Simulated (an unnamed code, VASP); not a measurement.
## Two plane-wave programs on GaBiH2

```
Ga Bi H
1.0
     4.62803    0.00000    0.00000
    -2.31401    3.92940    0.00000
     0.00000    0.00000   32.00000
Ga Bi H
1 1 2
Cartesian
  0.0000 2.6228 16.3872
  2.3140 1.3285 15.5922
  0.0000 2.5954 17.9607
  2.3140 1.3121 13.7999
```

Change from the starting cell: strain along x +0.020, atoms relaxed.

Alike in both runs: functional PBE; dispersion D3(BJ); k mesh 9 × 9 × 1; occupations gaussian, width 0.02 eV; no spin polarisation.

The unnamed code relaxed the structure, and its values are those at the end. VASP's run is a single point on that final structure, the one shown.

|  | VASP | unnamed code |
| --- | --- | --- |
| version | VASP 6.6.1 | unnamed code |
| potentials or method | VASP PAW PBE potentials, release 64 (Ga_d, Bi_d, H) | scalar-relativistic, plane waves, PAW |
| plane-wave cutoff (eV) | 520 | 420 |
| valence electrons in the cell | 30 | 30 |

|  | VASP | unnamed code | unnamed code less VASP |
| --- | --- | --- | --- |
| gap on the k mesh at the Fermi level (eV) | 0.19 | 0.19 | +0.006 |
| least direct gap on the mesh (eV) | 0.19 | 0.19 | +0.006 |
| rms of the force components (eV/Å) | 0.010 | 0.000 | -0.0097 |

The functional is the same, so the differences come from potentials, cutoffs and numerics. The unnamed code warned: «stress_scf_threshold_loose».

Caveats: spin-orbit coupling is left out, which as a rule narrows the gap of such compounds by several tenths of an eV.
